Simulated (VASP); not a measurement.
Method: r2SCAN meta-GGA, VASP's PBE PAW potentials (set 64) (plane waves; VASP).

A VASP calculation is set up with these files.

POSCAR:
```
TlBr
1
    3.9900000000     0.0000000000     0.0000000000
    0.0000000000     3.9900000000     0.0000000000
    0.0000000000     0.0000000000     3.9900000000
Tl Br
1 1
Direct
  0.0000000000   0.0000000000   0.0000000000
  0.5000000000   0.5000000000   0.5000000000
```

INCAR:
```
SYSTEM = TlBr
PREC = Accurate
ENCUT = 520
EDIFF = 1E-6
NELM = 100
ALGO = Normal
LREAL = .FALSE.
LASPH = .TRUE.
ISMEAR = 0
SIGMA = 0.05
METAGGA = R2SCAN
LMIXTAU = .TRUE.
LMAXMIX = 4
LWAVE = .FALSE.
LCHARG = .FALSE.
IBRION = 2
ISIF = 3
NSW = 60
EDIFFG = -0.01
```

### KPOINTS
```
Automatic
0
G
  6 6 6
0 0 0
```

POTCAR, in this order: Tl_d Br (PBE.64 set). Program: vasp_std.

Output

### OSZICAR
```
       N       E                     dE             d eps       ncg     rms          rms(c)
DAV:   1     0.287816227097E+02    0.28782E+02   -0.10009E+04   592   0.126E+03
DAV:   2    -0.694533712309E+02   -0.98235E+02   -0.96015E+02   674   0.248E+02
DAV:   3    -0.736311549839E+02   -0.41778E+01   -0.41670E+01   608   0.450E+01
DAV:   4    -0.736578582574E+02   -0.26703E-01   -0.26699E-01   674   0.424E+00
DAV:   5    -0.736580676628E+02   -0.20941E-03   -0.20941E-03   632   0.387E-01    0.245E+00
DAV:   6    -0.685908164256E+02    0.50673E+01   -0.20651E+00   560   0.141E+01    0.310E+00
DAV:   7    -0.683146687394E+02    0.27615E+00   -0.27391E-01   560   0.552E+00    0.144E+00
DAV:   8    -0.681745940180E+02    0.14007E+00   -0.38185E-01   572   0.546E+00    0.453E-01
DAV:   9    -0.683707657519E+02   -0.19617E+00   -0.14619E-01   566   0.337E+00    0.361E-01
DAV:  10    -0.683756610311E+02   -0.48953E-02   -0.53202E-03   596   0.593E-01    0.237E-01
DAV:  11    -0.683755164949E+02    0.14454E-03   -0.15399E-02   572   0.118E+00    0.645E-02
DAV:  12    -0.683797955964E+02   -0.42791E-02   -0.12638E-03   566   0.311E-01    0.589E-02
DAV:  13    -0.683793370687E+02    0.45853E-03   -0.93918E-04   560   0.338E-01    0.392E-02
DAV:  14    -0.683809643426E+02   -0.16273E-02   -0.66165E-04   560   0.293E-01    0.139E-02
DAV:  15    -0.683809845060E+02   -0.20163E-04   -0.22641E-05   626   0.454E-02    0.146E-02
DAV:  16    -0.683809847426E+02   -0.23663E-06   -0.59809E-07   444   0.417E-03
   1 F= -.68380985E+02 E0= -.68380985E+02  d E =-.683810E+02
       N       E                     dE             d eps       ncg     rms          rms(c)
DAV:   1    -0.683839329370E+02   -0.29484E-02   -0.61233E-02   560   0.211E+00    0.324E-01
DAV:   2    -0.683813559155E+02    0.25770E-02   -0.53167E-03   560   0.583E-01    0.106E-01
DAV:   3    -0.683810054199E+02    0.35050E-03   -0.15177E-03   560   0.362E-01    0.800E-02
DAV:   4    -0.683804532444E+02    0.55218E-03   -0.64634E-04   560   0.259E-01    0.105E-02
DAV:   5    -0.683810526323E+02   -0.59939E-03   -0.36211E-04   560   0.202E-01    0.239E-03
DAV:   6    -0.683810825413E+02   -0.29909E-04   -0.18057E-05   560   0.416E-02    0.330E-03
DAV:   7    -0.683810805177E+02    0.20236E-05   -0.16355E-06   496   0.143E-02    0.146E-03
DAV:   8    -0.683810834483E+02   -0.29306E-05   -0.10585E-06   464   0.105E-02    0.339E-04
DAV:   9    -0.683810835390E+02   -0.90748E-07   -0.10864E-07   280   0.376E-03
   2 F= -.68381084E+02 E0= -.68381084E+02  d E =-.987964E-04
```

OUTCAR:
```
------------------------ aborting loop because EDIFF is reached ----------------------------------------
  FORCE on cell =-STRESS in cart. coord.  units (eV):
  Direction    XX          YY          ZZ          XY          YZ          ZX
  --------------------------------------------------------------------------------------
  Total       -0.0028157     -0.0028157     -0.0028157      0.0000000      0.0000000      0.0000000
  in kB       -0.0707231     -0.0707231     -0.0707231      0.0000000      0.0000000      0.0000000
  external PRESSURE =      -0.0707231 kB  Pullay stress =       0.0000000 kB
  volume of cell :       63.79
      direct lattice vectors                 reciprocal lattice vectors
     3.995572846  0.000000000  0.000000000     0.250277004  0.000000000  0.000000000
    -0.000000000  3.995572846  0.000000000     0.000000000  0.250277004  0.000000000
    -0.000000000  0.000000000  3.995572846    -0.000000000 -0.000000000  0.250277004
 POSITION                                       TOTAL-FORCE (eV/Angst)
 -----------------------------------------------------------------------------------
      0.00000      0.00000      0.00000        -0.000000      0.000000      0.000000
      1.99779      1.99779      1.99779         0.000000      0.000000      0.000000
 -----------------------------------------------------------------------------------
    total drift:                               -0.000000     -0.000000     -0.000000
  FREE ENERGIE OF THE ION-ELECTRON SYSTEM (eV)
  ---------------------------------------------------
  free  energy   TOTEN  =       -68.3810835390 eV

  energy  without entropy=      -68.3810835390  energy(sigma->0) =      -68.38108354

 reached required accuracy - stopping structural energy minimisation
```
(Selected blocks of OUTCAR.)

**CONTCAR**
```
TlBr
   1.00000000000000
     3.9955728462998339    0.0000000000000000    0.0000000000000000
    -0.0000000000000000    3.9955728462998339    0.0000000000000000
    -0.0000000000000000    0.0000000000000000    3.9955728462998339
  Tl              Br
     1     1
Direct
     0.0000000000000000    0.0000000000000000    0.0000000000000000
     0.5000000000000000    0.5000000000000000    0.5000000000000000
```

File OUTCAR:
```
 val. band max:        1.9498831440   @ k =   0.5000   0.0000   0.0000

 cond. band min:       4.2823574176   @ k =   0.5000   0.0000   0.0000


 Fermi energy:         2.2207932066

 k-point     1 :       0.0000    0.0000    0.0000
  band No.  band energies     occupation
      1     -12.2093      2.00000
      2      -8.4803      2.00000
      3      -8.4803      2.00000
      4      -8.3047      2.00000
      5      -8.3047      2.00000
      6      -8.3047      2.00000
      7      -2.6125      2.00000
      8       0.6465      2.00000
      9       0.6465      2.00000
     10       0.6465      2.00000
     11       9.5367      0.00000
     12       9.5367      0.00000
     13       9.6433      0.00000
     14       9.6433      0.00000

 k-point     2 :       0.1667    0.0000    0.0000
  band No.  band energies     occupation
      1     -12.1537      2.00000
      2      -8.4779      2.00000
      3      -8.4483      2.00000
      4      -8.3191      2.00000
      5      -8.3191      2.00000
      6      -8.3034      2.00000
      7      -2.8620      2.00000
      8       0.7572      2.00000
      9       0.7572      2.00000
     10       0.8292      2.00000
     11       7.6076      0.00000
     12       9.2719      0.00000
     13       9.2719      0.00000
     14       9.7153      0.00000

 k-point     3 :       0.3333    0.0000    0.0000
  band No.  band energies     occupation
      1     -12.0373      2.00000
      2      -8.4732      2.00000
      3      -8.3860      2.00000
      4      -8.3477      2.00000
      5      -8.3477      2.00000
      6      -8.3008      2.00000
      7      -3.3366      2.00000
      8       0.9956      2.00000
      9       0.9956      2.00000
     10       1.4043      2.00000
     11       5.4225      0.00000
     12       8.5459      0.00000
     13       8.5459      0.00000
     14      10.1970      0.00000

 k-point     4 :       0.5000    0.0000    0.0000
  band No.  band energies     occupation
...
```

Unless said otherwise, spin-orbit coupling is left out, though it shifts the bands of the heavy elements here.

The compound is TlBr in the CsCl type structure. This run relaxes it. Symmetry was kept, so distortions that lower it aren't found.
